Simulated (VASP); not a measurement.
# GdP (rocksalt prototype) (Fm-3m) in VASP: single point with r2SCAN+U

Aim: the single point of GdP (rocksalt prototype) with r2SCAN+U.

All numbers are computed with VASP 6.6.1; they aren't measurements. Logs are shortened: lines on timing, memory, paths and dates and some standing lists are left out, and cuts for length are marked.

**1. The cell of the first run**

The structure is cubic, space group Fm-3m (No. 225). The conventional cell has a = 5.799 Å, b = 5.799 Å, c = 5.799 Å, α = 90.00°, β = 90.00°, γ = 90.00°. Gd (site symmetry m-3m) has 6 P at 2.90 Å within 3.8 Å. Within 3.8 Å of P (site symmetry m-3m) lie 6 Gd at 2.90 Å.

**2. Single point, r2SCAN+U, collinear spin, ferromagnetic start**

Input file POSCAR:

```
GdP
1.0
    0.0000000000      2.8997494339      2.8997494339
    2.8997494339      0.0000000000      2.8997494339
    2.8997494339      2.8997494339      0.0000000000
Gd P
1 1
Direct
    0.0000000000      0.0000000000      0.0000000000
    0.5000000000      0.5000000000      0.5000000000
```

Input file INCAR.step1:

```
SYSTEM = GdP
  ALGO = Normal
  EDIFF = 1E-4
  ENCUT = 520
  GGA = PE
  ISMEAR = -1
  ISPIN = 2
  LASPH = .TRUE.
  LCHARG = .FALSE.
  LDAU = .TRUE.
  LDAUJ = 0 0
  LDAUL = 3 -1
  LDAUTYPE = 2
  LDAUU = 3.9 0
  LMAXMIX = 6
  LREAL = .FALSE.
  LWAVE = .TRUE.
  MAGMOM = 7 0
  NBANDS = 22
  NELM = 150
  PREC = Accurate
  SIGMA = 0.144
```

Input file INCAR.step2:

```
SYSTEM = GdP
  ALGO = Normal
  EDIFF = 1E-7
  ENCUT = 520
  ISIF = 2
  ISMEAR = -1
  ISPIN = 2
  ISTART = 1
  LASPH = .TRUE.
  LCHARG = .TRUE.
  LDAU = .TRUE.
  LDAUJ = 0 0
  LDAUL = 3 -1
  LDAUPRINT = 1
  LDAUTYPE = 2
  LDAUU = 3.9 0
  LELF = .TRUE.
  LMAXMIX = 6
  LMIXTAU = .TRUE.
  LORBIT = 11
  LREAL = .FALSE.
  LVHAR = .TRUE.
  LWAVE = .FALSE.
  MAGMOM = 7 0
  METAGGA = R2SCAN
  NBANDS = 22
  NELM = 150
  PREC = Accurate
  SIGMA = 0.144
```

Input file KPOINTS:

```
k-points
0
G
  12 12 12
  0 0 0
```

Potentials or basis: VASP PAW PBE potentials, release 64 (Gd, P).

Started as:

```
> cat potpaw_PBE.64/Gd/POTCAR potpaw_PBE.64/P/POTCAR > POTCAR
> cp INCAR.step1 INCAR
> mpirun -np 1 vasp_std > vasp.out
> cp INCAR.step2 INCAR
> mpirun -np 1 vasp_std > vasp.out
```

OUTCAR:

```text
SYSTEM = GdP
   EDIFF = 1E-7
   ENCUT = 520
   ISIF = 2
   ISMEAR = -1
   ISPIN = 2
   ISTART = 1
   LASPH = .TRUE.
   LORBIT = 11
   LREAL = .FALSE.
   METAGGA = R2SCAN
   NELM = 150
   PREC = Accurate

 ion  position               nearest neighbor table
   1  0.000  0.000  0.000-   2 2.90   2 2.90   2 2.90   2 2.90   2 2.90   2 2.90
   2  0.500  0.500  0.500-   1 2.90   1 2.90   1 2.90   1 2.90   1 2.90   1 2.90

  LATTYP: Found a face centered cubic cell.
 ALAT       =     5.7994988678

  Lattice vectors:

 A1 = (   0.0000000000,   2.8997494339,   2.8997494339)
 A2 = (   2.8997494339,   0.0000000000,   2.8997494339)
 A3 = (   2.8997494339,   2.8997494339,   0.0000000000)

Analysis of symmetry for initial positions (statically):
=====================================================================
 Subroutine PRICEL returns:
 Original cell was already a primitive cell.

 Routine SETGRP: Setting up the symmetry group for a
 face centered cubic supercell.

 Subroutine GETGRP returns: Found 48 space group operations
 (whereof 48 operations were pure point group operations)
 out of a pool of 48 trial point group operations.

The static configuration has the point symmetry O_h .

Analysis of symmetry for dynamics (positions and initial velocities):
=====================================================================
 Subroutine PRICEL returns:
 Original cell was already a primitive cell.

 Routine SETGRP: Setting up the symmetry group for a
 face centered cubic supercell.

 Subroutine GETGRP returns: Found 48 space group operations
 (whereof 48 operations were pure point group operations)
 out of a pool of 48 trial point group operations.

The dynamic configuration has the point symmetry O_h .

Analysis of structural, dynamic, and magnetic symmetry:
=====================================================================
 Subroutine PRICEL returns:
 Original cell was already a primitive cell.

 Routine SETGRP: Setting up the symmetry group for a
 face centered cubic supercell.

 Subroutine GETGRP returns: Found 48 space group operations
 (whereof 48 operations were pure point group operations)
 out of a pool of 48 trial point group operations.

The overall configuration has the point symmetry O_h .

 Subroutine INISYM returns: Found 48 space group operations
 (whereof 48 operations are pure point group operations),
 and found     1 'primitive' translations

----------------------------------------------------------------------------------------

                                     Primitive cell

  volume of cell :      48.7654

  direct lattice vectors                    reciprocal lattice vectors
     0.000000000  2.899749434  2.899749434    -0.172428691  0.172428691  0.172428691
     2.899749434  0.000000000  2.899749434     0.172428691 -0.172428691  0.172428691
[... 109 lines left out ...]
   LORBIT       =     11    0 simple, 1 ext, 2 COOP (PROOUT), +10 PAW based schemes
 LDA+U is selected, type is set to LDAUTYPE =  2
   angular momentum for each species LDAUL =     3   -1
   U (eV)           for each species LDAUU =   3.9  0.0
   J (eV)           for each species LDAUJ =   0.0  0.0
   METAGGA = R2SCAN    functional components
   LHFCALC =     F    Hartree Fock is set to
   AEXX    =    0.0000 exact exchange contribution
   IVDW    =     0    specifies the selected vdW correction
   LEPSILON=     F    determine dielectric tensor
   LRPA    =     F    only Hartree local field effects (RPA)
 spin polarized calculation
  energy-cutoff  :      520.00
  volume of cell :       48.77
 maximum number of plane-waves:      1363
   NGX = 15   NGY = 15   NGZ = 15

atom =   1  type =  1  l = 3

 onsite density matrix

spin component  1

  0.9909 -0.0000  0.0001  0.0000  0.0000  0.0000  0.0000
 -0.0000  0.9906  0.0000  0.0000  0.0000 -0.0000 -0.0000
  0.0001  0.0000  0.9908 -0.0000  0.0000  0.0000 -0.0000
  0.0000  0.0000 -0.0000  0.9910 -0.0000  0.0000 -0.0000
  0.0000  0.0000  0.0000 -0.0000  0.9908 -0.0000 -0.0001
  0.0000 -0.0000  0.0000  0.0000 -0.0000  0.9907  0.0000
  0.0000 -0.0000 -0.0000 -0.0000 -0.0001  0.0000  0.9909

spin component  2

  0.0052  0.0000  0.0022 -0.0000 -0.0000  0.0000 -0.0000
  0.0000  0.0002 -0.0000 -0.0000  0.0000 -0.0000  0.0000
  0.0022 -0.0000  0.0040 -0.0000  0.0000 -0.0000 -0.0000
 -0.0000 -0.0000 -0.0000  0.0069 -0.0000  0.0000  0.0000
 -0.0000  0.0000  0.0000 -0.0000  0.0040 -0.0000 -0.0022
  0.0000 -0.0000 -0.0000  0.0000 -0.0000  0.0023 -0.0000
 -0.0000  0.0000 -0.0000  0.0000 -0.0022 -0.0000  0.0052

 occupancies and eigenvectors

  o =  0.0002  v =  0.0000  0.0000  0.0000  0.0000  0.0000  0.0000  0.0000  0.0000  1.0000 -0.0000 -0.0000 -0.0000 -0.0000 -0.0000      0.0000  0.0000  0.0000  0.0000  0.0000  0.0000  0.0000  0.0000  0.0000  0.0000  0.0000  0.0000  0.0000  0.0000
  o =  0.0023  v =  0.0000  0.0000  0.0000  0.0000  0.0000  0.0000  0.0000  0.0003 -0.0000 -0.0004  0.0000  0.0000 -1.0000  0.0000      0.0000  0.0000  0.0000  0.0000  0.0000  0.0000  0.0000  0.0000  0.0000  0.0000  0.0000  0.0000  0.0000  0.0000
  o =  0.0023  v =  0.0000  0.0000  0.0000  0.0000  0.0000  0.0000  0.0000  0.6124 -0.0000 -0.7906 -0.0000  0.0003  0.0005  0.0002      0.0000  0.0000  0.0000  0.0000  0.0000  0.0000  0.0000  0.0000  0.0000  0.0000  0.0000  0.0000  0.0000  0.0000
  o =  0.0023  v =  0.0000  0.0000  0.0000  0.0000  0.0000  0.0000  0.0000  0.0002 -0.0000 -0.0003  0.0000 -0.7906 -0.0001 -0.6124      0.0000  0.0000  0.0000  0.0000  0.0000  0.0000  0.0000  0.0000  0.0000  0.0000  0.0000  0.0000  0.0000  0.0000
  o =  0.0069  v =  0.0000  0.0000  0.0000  0.0000  0.0000  0.0000  0.0000 -0.0000 -0.0000 -0.0000 -1.0000 -0.0001 -0.0000  0.0001      0.0000  0.0000  0.0000  0.0000  0.0000  0.0000  0.0000  0.0000  0.0000  0.0000  0.0000  0.0000  0.0000  0.0000
  o =  0.0069  v =  0.0000  0.0000  0.0000  0.0000  0.0000  0.0000  0.0000  0.7906  0.0000  0.6124 -0.0000  0.0000 -0.0000 -0.0000      0.0000  0.0000  0.0000  0.0000  0.0000  0.0000  0.0000  0.0000  0.0000  0.0000  0.0000  0.0000  0.0000  0.0000
  o =  0.0069  v =  0.0000  0.0000  0.0000  0.0000  0.0000  0.0000  0.0000 -0.0000  0.0000 -0.0000 -0.0001  0.6124  0.0000 -0.7906      0.0000  0.0000  0.0000  0.0000  0.0000  0.0000  0.0000  0.0000  0.0000  0.0000  0.0000  0.0000  0.0000  0.0000
  o =  0.9906  v =  0.0000 -1.0000 -0.0000  0.0000 -0.0000 -0.0000 -0.0000  0.0000  0.0000  0.0000  0.0000  0.0000  0.0000  0.0000      0.0000  0.0000  0.0000  0.0000  0.0000  0.0000  0.0000  0.0000  0.0000  0.0000  0.0000  0.0000  0.0000  0.0000
  o =  0.9907  v =  0.0000  0.0000  0.0000 -0.0000 -0.6746 -0.5215 -0.5225  0.0000  0.0000  0.0000  0.0000  0.0000  0.0000  0.0000      0.0000  0.0000  0.0000  0.0000  0.0000  0.0000  0.0000  0.0000  0.0000  0.0000  0.0000  0.0000  0.0000  0.0000
  o =  0.9907  v =  0.0000 -0.0000  0.0000  0.0000 -0.4123  0.8533 -0.3193  0.0000  0.0000  0.0000  0.0000  0.0000  0.0000  0.0000      0.0000  0.0000  0.0000  0.0000  0.0000  0.0000  0.0000  0.0000  0.0000  0.0000  0.0000  0.0000  0.0000  0.0000
  o =  0.9907  v =  0.6124  0.0000 -0.7906 -0.0000 -0.0000 -0.0000 -0.0000  0.0000  0.0000  0.0000  0.0000  0.0000  0.0000  0.0000      0.0000  0.0000  0.0000  0.0000  0.0000  0.0000  0.0000  0.0000  0.0000  0.0000  0.0000  0.0000  0.0000  0.0000
  o =  0.9910  v =  0.0000  0.0000  0.0000  0.0419  0.6118 -0.0000 -0.7899  0.0000  0.0000  0.0000  0.0000  0.0000  0.0000  0.0000      0.0000  0.0000  0.0000  0.0000  0.0000  0.0000  0.0000  0.0000  0.0000  0.0000  0.0000  0.0000  0.0000  0.0000
  o =  0.9910  v =  0.0000 -0.0000  0.0000 -0.9991  0.0256  0.0000 -0.0331  0.0000  0.0000  0.0000  0.0000  0.0000  0.0000  0.0000      0.0000  0.0000  0.0000  0.0000  0.0000  0.0000  0.0000  0.0000  0.0000  0.0000  0.0000  0.0000  0.0000  0.0000
  o =  0.9910  v = -0.7906  0.0000 -0.6124 -0.0000 -0.0000 -0.0000 -0.0000  0.0000  0.0000  0.0000  0.0000  0.0000  0.0000  0.0000      0.0000  0.0000  0.0000  0.0000  0.0000  0.0000  0.0000  0.0000  0.0000  0.0000  0.0000  0.0000  0.0000  0.0000

 number of electron      22.9999992 magnetization       7.0052803

 Free energy of the ion-electron system (eV)
  ---------------------------------------------------
  ext. energy  EPLUGINS =         0.00000000
  ---------------------------------------------------
  free energy    TOTEN  =       -53.41950561 eV

  energy without entropy =      -53.40709813  energy(sigma->0) =      -53.41330187

 E-fermi :   3.9089     XC(G=0): -10.7160

 val. band max:        3.8848893906   @ k =   0.0000   0.0000   0.0000
 cond. band min:       3.9561752429   @ k =   0.5000   0.5000   0.0000
 fundamental gap:      0.0712858522
 Fermi energy:         3.9089419132

 spin component 1

 k-point     1 :       0.0000    0.0000    0.0000
  band No.  band energies     occupation
      1     -42.7346      1.00000
      2     -19.2952      1.00000
      3     -19.2951      1.00000
      4     -19.2951      1.00000
      5      -6.7556      1.00000
      6      -3.1351      1.00000
[... 1193 lines left out ...]
     21      12.2122      0.00000
     22      13.8217      0.00000

 [... further k-points ...]
[... 5 lines left out ...]
  --------------------------------------------------------------------------------------
  -------------------------------------------------------------------------------------
  Total       -0.6107345     -0.6107345     -0.6107345      0.0000000      0.0000000      0.0000000
  in kB      -20.0655761    -20.0655761    -20.0655761      0.0000000      0.0000000      0.0000000
  external PRESSURE =     -20.0655761 kB  Pullay stress =       0.0000000 kB

 VOLUME and BASIS-vectors are now :
 -----------------------------------------------------------------------------
  energy-cutoff  :      520.00
  volume of cell :       48.77
      direct lattice vectors                 reciprocal lattice vectors
     0.000000000  2.899749434  2.899749434    -0.172428691  0.172428691  0.172428691
     2.899749434  0.000000000  2.899749434     0.172428691 -0.172428691  0.172428691
     2.899749434  2.899749434  0.000000000     0.172428691  0.172428691 -0.172428691

 POSITION                                       TOTAL-FORCE (eV/Angst)
 -----------------------------------------------------------------------------------
      0.00000      0.00000      0.00000         0.000000     -0.000000     -0.000000
      2.89975      2.89975      2.89975        -0.000000      0.000000      0.000000
 -----------------------------------------------------------------------------------
    total drift:                               -0.000000      0.000000      0.000000

  FREE ENERGIE OF THE ION-ELECTRON SYSTEM (eV)
  ---------------------------------------------------
  free  energy   TOTEN  =       -53.4195056063 eV

  energy  without entropy=      -53.4070981344  energy(sigma->0) =      -53.41330187

 total charge

# of ion       s       p       d       f       tot
--------------------------------------------------
    1        2.031   5.657   0.490   6.957  15.135
    2        1.016   1.566   0.000   0.000   2.583
--------------------------------------------------
tot          3.047   7.223   0.490   6.957  17.718

 magnetization (x)

# of ion       s       p       d       f       tot
--------------------------------------------------
    1       -0.012  -0.139   0.072   6.903   6.824
    2       -0.013  -0.077   0.000   0.000  -0.089
--------------------------------------------------
tot         -0.025  -0.216   0.072   6.903   6.734
```

Run time: 10 min. Hardware: 1 thread of Intel Xeon Platinum 8488C (Sapphire Rapids), shared host; peak memory 0.3 GiB.

Results:

```
Free energy                                           : -53.4195 eV
Pressure                                              : -2.0 GPa
Band gap on the k mesh                                : zero (filled and empty bands overlap)
Net moment                                            : 7.01 μB per cell
Site moments                                          : Gd +6.82; P -0.09 μB
Valence electrons inside the program's atomic spheres : Gd 15.13; P 2.58
```

Eigenvalues of the final occupation matrices:
| site | spin | trace | eigenvalues |
| --- | --- | --- | --- |
| site 1 f | 1 | 6.94 | 0.99 0.99 0.99 0.99 0.99 0.99 0.99 |
| site 1 f | 2 | 0.03 | 0.00 0.00 0.00 0.00 0.01 0.01 0.01 |

Caveat: the PAW data sets were made with another functional, which shifts forces and pressure a little; spin-orbit coupling is left out, which moves the levels of the heavy elements; a cell with one magnetic atom can't hold antiferromagnetic order, which such compounds often take.
